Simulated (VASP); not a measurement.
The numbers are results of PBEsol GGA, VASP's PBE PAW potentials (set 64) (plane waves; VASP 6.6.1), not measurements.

VASP ran on this input.

INCAR:
```
ALGO=Normal
EDIFF=1E-7
ENCUT=400
GGA=PS
ISIF=2
ISMEAR=-5
LASPH=.TRUE.
LCHARG=.TRUE.
LORBIT=11
LREAL=.FALSE.
LWAVE=.FALSE.
NEDOS=601
NELM=100
PREC=Accurate
SYSTEM=Mg2Si
```

### KPOINTS
```
Regular mesh
0
Gamma
 7 7 7
0 0 0
```

### POSCAR
```
Mg2Si
6.3230150
  0.0000000000   0.5000000130   0.5000000130
  0.5000000130   0.0000000000   0.5000000130
  0.5000000130   0.5000000130   0.0000000000
Si Mg
1 2
direct
  0.0000000000   0.0000000000   0.0000000000
  0.2500000000   0.2500000000   0.2500000000
  0.7500000000   0.7500000000   0.7500000000
```

POTCAR, in this order: Si Mg (PBE.64 set). Program: vasp_std.

Output of the run:

**OSZICAR**
```
       N       E                     dE             d eps       ncg     rms          rms(c)
DAV:   1     0.354313164728E+01    0.35431E+01   -0.24835E+03   320   0.592E+02
DAV:   2    -0.993000452843E+01   -0.13473E+02   -0.13106E+02   440   0.626E+01
DAV:   3    -0.102136421859E+02   -0.28364E+00   -0.28364E+00   432   0.104E+01
DAV:   4    -0.102146601508E+02   -0.10180E-02   -0.10180E-02   528   0.733E-01
DAV:   5    -0.102146608648E+02   -0.71396E-06   -0.71396E-06   424   0.186E-02    0.351E+00
DAV:   6    -0.974091428649E+01    0.47375E+00   -0.11457E+00   344   0.442E+00    0.196E+00
DAV:   7    -0.966662887785E+01    0.74285E-01   -0.37614E-01   440   0.269E+00    0.883E-01
DAV:   8    -0.966348355067E+01    0.31453E-02   -0.91446E-03   344   0.695E-01    0.203E-01
DAV:   9    -0.966346402547E+01    0.19525E-04   -0.17675E-04   480   0.879E-02    0.129E-01
DAV:  10    -0.966348438314E+01   -0.20358E-04   -0.59254E-05   384   0.438E-02    0.589E-02
DAV:  11    -0.966348218420E+01    0.21989E-05   -0.44851E-06   368   0.114E-02    0.167E-02
DAV:  12    -0.966348182041E+01    0.36380E-06   -0.12660E-06   360   0.564E-03    0.123E-03
DAV:  13    -0.966348182281E+01   -0.24022E-08   -0.64821E-08   280   0.147E-03
   1 F= -.96634818E+01 E0= -.96634818E+01  d E =0.000000E+00
```

### OUTCAR
```
------------------------ aborting loop because EDIFF is reached ----------------------------------------
  FORCE on cell =-STRESS in cart. coord.  units (eV):
  Direction    XX          YY          ZZ          XY          YZ          ZX
  --------------------------------------------------------------------------------------
  Total        0.0174717      0.0174717      0.0174717      0.0000000     -0.0000000      0.0000000
  in kB        0.4429272      0.4429272      0.4429272      0.0000000     -0.0000000      0.0000000
  external PRESSURE =       0.4429272 kB  Pullay stress =       0.0000000 kB
  volume of cell :       63.20
      direct lattice vectors                 reciprocal lattice vectors
     0.000000000  3.161507582  3.161507582    -0.158152396  0.158152396  0.158152396
     3.161507582  0.000000000  3.161507582     0.158152396 -0.158152396  0.158152396
     3.161507582  3.161507582  0.000000000     0.158152396  0.158152396 -0.158152396
  FREE ENERGIE OF THE ION-ELECTRON SYSTEM (eV)
  ---------------------------------------------------
  free  energy   TOTEN  =        -9.6634818228 eV

  energy  without entropy=       -9.6634818228  energy(sigma->0) =       -9.66348182

 total charge

# of ion       s       p       d       tot
------------------------------------------
    1        0.756   0.955   0.000   1.711
    2        0.181   0.144   0.025   0.350
    3        0.181   0.144   0.025   0.350
--------------------------------------------------
tot          1.119   1.244   0.049   2.411
```
(Selected blocks of OUTCAR.)

OUTCAR:
```
 val. band max:        3.6366988487   @ k =   0.0000   0.0000   0.0000

 cond. band min:       3.8757206263   @ k =   0.4286   0.4286   0.0000


 Fermi energy:         3.6565630552

 k-point     1 :       0.0000    0.0000    0.0000
  band No.  band energies     occupation
      1      -5.5411      2.00000
      2       3.6367      2.00000
      3       3.6367      2.00000
      4       3.6367      2.00000
      5       5.5278      0.00000
      6       6.1949      0.00000
      7       6.1949      0.00000
      8       6.1949      0.00000

 k-point     2 :       0.1429    0.0000    0.0000
  band No.  band energies     occupation
      1      -5.3556      2.00000
      2       2.2334      2.00000
      3       3.4405      2.00000
      4       3.4405      2.00000
      5       5.6437      0.00000
      6       6.5323      0.00000
      7       6.5323      0.00000
      8       7.1726      0.00000

 k-point     3 :       0.2857    0.0000    0.0000
  band No.  band energies     occupation
      1      -4.8379      2.00000
      2       0.3751      2.00000
      3       3.1310      2.00000
      4       3.1310      2.00000
      5       5.2150      0.00000
      6       6.5613      0.00000
      7       6.5613      0.00000
      8       8.7268      0.00000

 k-point     4 :       0.4286    0.0000    0.0000
  band No.  band energies     occupation
      1      -4.2107      2.00000
      2      -0.9702      2.00000
      3       2.9521      2.00000
      4       2.9521      2.00000
      5       4.9575      0.00000
      6       6.2113      0.00000
      7       6.2113      0.00000
      8       8.6288      0.00000

 k-point     5 :       0.1429    0.1429    0.0000
  band No.  band energies     occupation
      1      -5.2934      2.00000
      2       2.4387      2.00000
      3       3.0099      2.00000
      4       3.0099      2.00000
      5       5.5707      0.00000
      6       6.4824      0.00000
      7       7.1601      0.00000
...
```

The structure comes from a measured Mg2Si entry (Fm-3m) of the Crystallography Open Database, whose conditions weren't checked. It was relaxed first.
